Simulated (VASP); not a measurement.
Consider the following.

```xyz
3
Lattice="-1.3924 1.9804 4.1789 1.3924 -1.9804 4.1789 1.3924 1.9804 -4.1789" Properties=species:S:1:pos:R:3 pbc="T T T"
Mo     0.0000     0.0000     0.0000
Pt     1.3924     1.9804     1.3632
Pt     0.0000     0.0000     2.8157
```

Computed with PBE GGA with spin-orbit coupling, VASP's PBE PAW potentials (set 64) (plane waves; VASP). Numerical set-up: 400 eV cut-off, 12×12×12 Γ-centred mesh, Gaussian smearing of 0.050 eV, potentials Mo_sv Pt.

Q: What does the run give for the energy per atom (σ→0)?

A: 
```
Item                            Value
---------------------  --------------
energy per atom (σ→0)  -8.355 eV/atom
```

The compound is MoPt2 in the sg71 structure. It was relaxed first.
